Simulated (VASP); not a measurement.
Consider the following.

```
CELL_PARAMETERS angstrom
      0.00000     2.35548     2.35548
      2.35548     0.00000     2.35548
      2.35548     2.35548     0.00000
ATOMIC_POSITIONS crystal
  Zr 0.00000 0.00000 0.00000
  C  0.50000 0.50000 0.50000
```

Computed with PBE GGA, VASP's PBE PAW potentials (set 64) (plane waves; VASP 6.6.1). Run with 600 eV cut-off, 12×12×12 Γ-centred mesh, first-order Methfessel-Paxton smearing of 0.10 eV, potentials Zr_sv C.

Each row applies one change to this cell, which was relaxed at other settings and keeps the small stress of the first row; at a fixed cut-off the stress holds a Pulay part, so it need not integrate to ΔE exactly. Stress is in GPa, positive when the cell is compressed.

| change | ΔE (meV/atom) | σxx | σyy | σzz | largest shear component, with its sign (GPa) | largest force (eV/Å) |
|---|---|---|---|---|---|---|
| none | 0.0 | -0.08 | -0.08 | -0.08 | 0.00 | 0.000 |
| biaxial strain of +1.5 % in the xz plane | 9.6 | -7.73 | -3.18 | -7.73 | 0.00 | 0.000 |
| uniaxial strain of -1.0 % along y | 1.9 | 1.03 | 4.64 | 1.03 | 0.00 | 0.000 |
| isotropic strain of -2.0 % | … | … | … | … | … | … |
| biaxial strain of +2.0 % in the xz plane | 16.8 | -10.00 | -4.14 | -10.00 | 0.00 | 0.000 |
| biaxial strain of +1.0 % in the xy plane | 4.3 | -5.33 | -5.33 | -2.18 | 0.00 | 0.000 |
| atom 2 (C) moved by 0.050 Å along x | … | … | … | … | … | … |
| biaxial strain of +2.0 % in the yz plane | 16.8 | -4.14 | -10.00 | -10.00 | 0.00 | 0.000 |

**Question.** Complete the blanks.

**Answer.** 
- atom 2 (C) moved by 0.050 Å along x, ΔE (meV/atom): 4.1
- atom 2 (C) moved by 0.050 Å along x, σxx: 0.46
- atom 2 (C) moved by 0.050 Å along x, σyy: -0.08
- atom 2 (C) moved by 0.050 Å along x, σzz: -0.08
- atom 2 (C) moved by 0.050 Å along x, largest shear component, with its sign (GPa): 0.00
- atom 2 (C) moved by 0.050 Å along x, largest force (eV/Å): 0.331
- isotropic strain of -2.0 %, ΔE (meV/atom): 35.0
- isotropic strain of -2.0 %, σxx: 15.08
- isotropic strain of -2.0 %, σyy: 15.08
- isotropic strain of -2.0 %, σzz: 15.08
- isotropic strain of -2.0 %, largest shear component, with its sign (GPa): 0.00
- isotropic strain of -2.0 %, largest force (eV/Å): 0.000

Shear strains are not part of this table.

The compound is ZrC in the rock salt structure.
